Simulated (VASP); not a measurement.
Given:

```
SrCl2
1.0
    0.00000     3.43369     3.46480
    3.49631     0.00000     3.46480
    3.49631     3.43369     0.00000
Sr Cl
1 2
Direct
  0.00000   0.00000   0.00000
  0.25000   0.25000   0.25000
  0.73865   0.76135   0.76135
```

Computed with PBE GGA, VASP's PBE PAW potentials (set 64) (plane waves; VASP). Run with 400 eV cut-off, 5×5×5 Γ-centred mesh, Gaussian smearing of 0.050 eV, potentials Sr_sv Cl.

Question: Give the force on each atom (eV/Å).

Answer: 
```csv
atom,Fx,Fy,Fz
Sr1,0.121,0.000,0.000
Cl2,0.109,0.000,0.000
Cl3,-0.230,0.000,0.000
```

Question: Give the stress tensor in GPa (positive for a compressed cell).

Answer: 
```
1.48  0.00  0.00
0.00  2.39  0.44
0.00  0.44  1.91
```
The pressure is its mean diagonal, 1.93 GPa.

The compound is SrCl2 in the fluorite structure. The cell was not relaxed at this level, atoms are displaced from their ideal sites.
